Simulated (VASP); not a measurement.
A run of VASP 6.6.1 is set up as follows.

Contents of INCAR:

```
  PREC = Accurate
  ENCUT = 520
  EDIFF = 1E-6
  ISMEAR = -1
  SIGMA = 0.05
  LREAL = False
  LASPH = True
  NELM = 150
  ALGO = Normal
  ISIF = 2
  LWAVE = False
  LCHARG = False
  ISPIN = 2
  MAGMOM = 1 1 1 1 1 0 0
  LORBIT = 11
  LMAXMIX = 4
  METAGGA = R2SCAN
  LMIXTAU = True
  LUSE_VDW = True
  IVDW_NL = 2
  BPARAM = 11.95
  CPARAM = 0.0093
  NBANDS = 42
```

Contents of KPOINTS:

```
regular mesh
0
Gamma
  12 12 1
```

POSCAR

```
Ni5C2
1.0
    2.4920000000      0.0000000000      0.0000000000
   -1.2460000000      2.1581353062      0.0000000000
    0.0000000000      0.0000000000     24.5360000000
Ni C
5 2
Direct
    0.0000000000      0.0000000000      0.2649168569
    0.3333333333      0.6666666667      0.3478154548
    0.6666666667      0.3333333333      0.4307140528
    0.0000000000      0.0000000000      0.5136126508
    0.3333333333      0.6666666667      0.5965112488
    0.3333333333      0.6666666667      0.7350831431
    0.6666666667      0.3333333333      0.7350831431
```

Potentials or basis: VASP PAW PBE potentials, release 64 (Ni, C).

Launch:

```sh
$ cat potpaw_PBE.64/Ni/POTCAR potpaw_PBE.64/C/POTCAR > POTCAR
$ mpirun -np 1 vasp_std > vasp.out
```

(1) Estimate the site moments.

(2) Estimate the largest force.

Answers

(1) Ni +0.81, +0.82, +0.69; C -0.02, +0.03 μB.

(2) 0.398 eV/Å.

Caveat: the PAW data sets were made with another functional, which shifts forces and pressure a little.

Cost: the VASP run behind this (7 atoms in its input) took 34 min of wall time on one MPI rank of Intel Xeon 6975P-C (Granite Rapids). The host was shared, so the time is rough.
